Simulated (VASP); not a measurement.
Band gaps of CuCl (zinc blende) from VASP (PAW), without and with spin-orbit coupling. Semilocal levels are at their own relaxed cell, hybrids and mBJ at PBE's; 0.00 means no gap at that level.

The cell of the LDA run:

```cif
data_ClCu
_chemical_formula_sum 'Cu1 Cl1'
_space_group_name_H-M_alt 'P 1'
_space_group_IT_number 1
_cell_length_a 3.68229
_cell_length_b 3.68229
_cell_length_c 3.68229
_cell_angle_alpha 60.000
_cell_angle_beta 60.000
_cell_angle_gamma 60.000
loop_
_space_group_symop_operation_xyz
  'x, y, z'
loop_
_atom_site_label
_atom_site_type_symbol
_atom_site_fract_x
_atom_site_fract_y
_atom_site_fract_z
_atom_site_occupancy
Cu1 Cu 0.00000 0.00000 0.00000 1
Cl1 Cl 0.25000 0.25000 0.25000 1
```

```tsv
level	gap without SOC (eV)	gap with SOC (eV)	shift (eV)
LDA	0.66	(withheld)	(withheld)
```

Task: Fill in the missing entries.

Result: 
- LDA, gap with SOC (eV): 0.61
- LDA, shift (eV): -0.05

Only levels that ran to the end are used. Left out are those held back, those with too coarse a band path, GW runs whose mesh misses a band edge, hybrids' fits of cells that aren't cubic and levels without matching references; a question may draw on a part of the rest.

The compound is CuCl in the zinc blende structure. It was relaxed first, which changed the volume by -11 %. Symmetry was kept, so distortions that lower it aren't found.
